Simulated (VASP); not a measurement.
# RbZnF3 (Pm-3m) in VASP: settings compared, part 3 of 3

VASP 6.6.1. Earlier steps stand in the parts before.

### 4 Single point, PBE (hydrostatic strain -1.5%)

The input, INCAR:

```
PREC     = Accurate       # precision mode
ENCUT    = 520            # plane-wave cutoff, eV
EDIFF    = 1E-7           # SCF threshold, eV
ISMEAR   = -1             # smearing method
SIGMA    = 0.02           # smearing width, eV
LREAL    = False          # projectors in reciprocal space
LASPH    = True           # aspherical terms in the spheres
NELM     = 80             # most SCF steps
ALGO     = Normal         # electronic algorithm
ISIF     = 2              # what is computed and relaxed
LWAVE    = False          # write WAVECAR
LCHARG   = True           # write CHGCAR
GGA      = PE             # functional
LELF     = True           # ELF
LVHAR    = True         
NBANDS   = 29             # bands
```

The input, KPOINTS:

```
regular mesh
0
Gamma
  6 6 6
```

The input, POSCAR:

```
RbZnF3
1.0
    4.0451839017      0.0000000000      0.0000000000
    0.0000000000      4.0451839017      0.0000000000
    0.0000000000      0.0000000000      4.0451839017
Rb Zn F
1 1 3
Direct
    0.0000000000      0.0000000000      0.0000000000
    0.5000000000      0.5000000000      0.5000000000
    0.5000000000      0.5000000000      0.0000000000
    0.5000000000      0.0000000000      0.5000000000
    0.0000000000      0.5000000000      0.5000000000
```

Potentials or basis: VASP PAW PBE potentials, release 64 (Rb_sv, Zn, F).

Started as:

```sh
cat potpaw_PBE.64/Rb_sv/POTCAR potpaw_PBE.64/Zn/POTCAR potpaw_PBE.64/F/POTCAR > POTCAR
mpirun -np 1 vasp_std > vasp.out
```

OUTCAR:

```text
PREC = Accurate
   ENCUT = 520
   EDIFF = 1E-7
   ISMEAR = -1
   LREAL = False
   LASPH = True
   NELM = 80
   ISIF = 2
   GGA = PE

 ion  position               nearest neighbor table
   1  0.000  0.000  0.000-   3 2.86   4 2.86   5 2.86   4 2.86   5 2.86   3 2.86   5 2.86   5 2.86
                             3 2.86   4 2.86   4 2.86   3 2.86   2 3.50   2 3.50   2 3.50   2 3.50
   2  0.500  0.500  0.500-   3 2.02   4 2.02   5 2.02   3 2.02   4 2.02   5 2.02   1 3.50   1 3.50
                             1 3.50   1 3.50   1 3.50   1 3.50   1 3.50   1 3.50
   3  0.500  0.500  0.000-   2 2.02   2 2.02   1 2.86   1 2.86   1 2.86   1 2.86
   4  0.500  0.000  0.500-   2 2.02   2 2.02   1 2.86   1 2.86   1 2.86   1 2.86
   5  0.000  0.500  0.500-   2 2.02   2 2.02   1 2.86   1 2.86   1 2.86   1 2.86

  LATTYP: Found a simple cubic cell.
 ALAT       =     4.0451839017

  Lattice vectors:

 A1 = (   4.0451839017,   0.0000000000,   0.0000000000)
 A2 = (   0.0000000000,   4.0451839017,   0.0000000000)
 A3 = (   0.0000000000,   0.0000000000,   4.0451839017)

Analysis of symmetry for initial positions (statically):
=====================================================================
 Subroutine PRICEL returns:
 Original cell was already a primitive cell.

 Routine SETGRP: Setting up the symmetry group for a
 simple cubic supercell.

 Subroutine GETGRP returns: Found 48 space group operations
 (whereof 48 operations were pure point group operations)
 out of a pool of 48 trial point group operations.

The static configuration has the point symmetry O_h .

Analysis of symmetry for dynamics (positions and initial velocities):
=====================================================================
 Subroutine PRICEL returns:
 Original cell was already a primitive cell.

 Routine SETGRP: Setting up the symmetry group for a
 simple cubic supercell.

 Subroutine GETGRP returns: Found 48 space group operations
 (whereof 48 operations were pure point group operations)
[... 122 lines left out ...]
     AMIX     =   0.40;   BMIX     =  1.00
     AMIX_MAG =   1.60;   BMIX_MAG =  1.00
  volume/ion in A,a.u.               =      13.24        89.34
  Fermi-wavevector in a.u.,A,eV,Ry     =   1.406759  2.658389 26.925528  1.978970
  Thomas-Fermi vector in A             =   2.529087
   LORBIT       =      0    0 simple, 1 ext, 2 COOP (PROOUT), +10 PAW based schemes
   GGA     = PE    functional components
   LHFCALC =     F    Hartree Fock is set to
   AEXX    =    0.0000 exact exchange contribution
   IVDW    =     0    specifies the selected vdW correction
   LEPSILON=     F    determine dielectric tensor
   LRPA    =     F    only Hartree local field effects (RPA)
 non-spin polarized calculation
  energy-cutoff  :      520.00
  volume of cell :       66.19
 maximum number of plane-waves:      1804
   NGX = 15   NGY = 15   NGZ = 15

 number of electron      41.9999977 magnetization

 Free energy of the ion-electron system (eV)
  ---------------------------------------------------
  ext. energy  EPLUGINS =         0.00000000
  ---------------------------------------------------
  free energy    TOTEN  =       -19.88949701 eV

  energy without entropy =      -19.88949701  energy(sigma->0) =      -19.88949701

 E-fermi :   0.1725     XC(G=0): -10.2285

 val. band max:       -0.3623349982   @ k =   0.5000   0.5000   0.5000
 cond. band min:       3.5831479281   @ k =   0.0000   0.0000   0.0000
 fundamental gap:      3.9454829263
 Fermi energy:         0.1724674848

 k-point     1 :       0.0000    0.0000    0.0000
  band No.  band energies     occupation
      1     -23.8586      2.00000
      2     -21.8145      2.00000
      3     -21.3626      2.00000
      4     -21.3626      2.00000
      5      -7.9791      2.00000
      6      -7.9791      2.00000
[... 629 lines left out ...]
     28      13.4967      0.00000
     29      14.3802      0.00000

------------------------ aborting loop because EDIFF is reached ----------------------------------------

  FORCE on cell =-STRESS in cart. coord.  units (eV):
  Direction    XX          YY          ZZ          XY          YZ          ZX
  --------------------------------------------------------------------------------------
  -------------------------------------------------------------------------------------
  Total        3.8923602      3.8923602      3.8923602     -0.0000000      0.0000000     -0.0000000
  in kB       94.2125580     94.2125580     94.2125580     -0.0000000      0.0000000     -0.0000000
  external PRESSURE =      94.2125580 kB  Pullay stress =       0.0000000 kB

 VOLUME and BASIS-vectors are now :
 -----------------------------------------------------------------------------
  energy-cutoff  :      520.00
  volume of cell :       66.19
      direct lattice vectors                 reciprocal lattice vectors
     4.045183902  0.000000000  0.000000000     0.247207550  0.000000000  0.000000000
     0.000000000  4.045183902  0.000000000     0.000000000  0.247207550  0.000000000
     0.000000000  0.000000000  4.045183902     0.000000000  0.000000000  0.247207550

 POSITION                                       TOTAL-FORCE (eV/Angst)
 -----------------------------------------------------------------------------------
      0.00000      0.00000      0.00000         0.000000      0.000000      0.000000
      2.02259      2.02259      2.02259         0.000000      0.000000      0.000000
      2.02259      2.02259      0.00000         0.000000      0.000000      0.000000
      2.02259      0.00000      2.02259         0.000000      0.000000      0.000000
      0.00000      2.02259      2.02259         0.000000      0.000000      0.000000
 -----------------------------------------------------------------------------------
    total drift:                                0.000000      0.000000     -0.000000

  FREE ENERGIE OF THE ION-ELECTRON SYSTEM (eV)
  ---------------------------------------------------
  free  energy   TOTEN  =       -19.8894970088 eV

  energy  without entropy=      -19.8894970088  energy(sigma->0) =      -19.88949701
```

OSZICAR:

```text
N       E                     dE             d eps       ncg     rms          rms(c)
DAV:   1     0.416368711858E+03    0.41637E+03   -0.22496E+04  1168   0.173E+03
DAV:   2     0.141548709390E+02   -0.40221E+03   -0.38323E+03  1298   0.431E+02
DAV:   3    -0.213436688311E+02   -0.35499E+02   -0.35234E+02  1321   0.135E+02
DAV:   4    -0.221833294353E+02   -0.83966E+00   -0.83755E+00  1649   0.193E+01
DAV:   5    -0.221945886938E+02   -0.11259E-01   -0.11257E-01  1295   0.198E+00    0.118E+01
DAV:   6    -0.198367887540E+02    0.23578E+01   -0.60523E+00  1607   0.372E+01    0.762E+00
DAV:   7    -0.199171749321E+02   -0.80386E-01   -0.16549E+00  1245   0.824E+00    0.472E+00
DAV:   8    -0.199243481441E+02   -0.71732E-02   -0.45753E-01  1529   0.132E+01    0.126E+00
DAV:   9    -0.198882419235E+02    0.36106E-01   -0.10176E-01  1665   0.999E+00    0.278E-01
DAV:  10    -0.198891503440E+02   -0.90842E-03   -0.28876E-02  1690   0.267E+00    0.125E-01
DAV:  11    -0.198894622850E+02   -0.31194E-03   -0.44582E-03  1685   0.966E-01    0.461E-02
DAV:  12    -0.198895171845E+02   -0.54899E-04   -0.42567E-04  1656   0.544E-01    0.390E-02
DAV:  13    -0.198894948542E+02    0.22330E-04   -0.15850E-04  1705   0.374E-01    0.543E-03
DAV:  14    -0.198894970092E+02   -0.21549E-05   -0.24646E-05  1260   0.352E-02    0.175E-03
DAV:  15    -0.198894970088E+02    0.37653E-09   -0.32419E-07  1280   0.366E-03
   1 F= -.19889497E+02 E0= -.19889497E+02  d E =-.198285E-12
```

Wall time 21 s (1 thread of AMD EPYC 9R45 (Zen 5), shared host); peak memory 0.15 GiB.

Results:

```
Free energy            : -19.8895 eV
Pressure               : 9.4 GPa
Band gap on the k mesh : 3.95 eV, indirect (least direct gap 5.65 eV)
```

### 5 The runs side by side

```tsv
level	cell	smearing	gap on the mesh (eV)	pressure (GPa)
PBE	as given	fermi-dirac 0.02 eV	3.81	4.8
r2SCAN	uniaxial_z strain -4.0%	gaussian 0.01 eV	4.62	4.4
PBE	hydrostatic strain -1.5%	fermi-dirac 0.02 eV	3.95	9.4
```

Alike in all rows: task single point; potentials or basis VASP PAW PBE potentials, release 64 (Rb_sv, Zn, F); no spin polarisation; k mesh 6 × 6 × 6; cutoff (eV) 520.

Caveats: the PAW data sets were made with another functional, which shifts forces and pressure a little (some runs).

Total energies depend on the potentials used, so only differences within one code and one set of settings carry meaning.
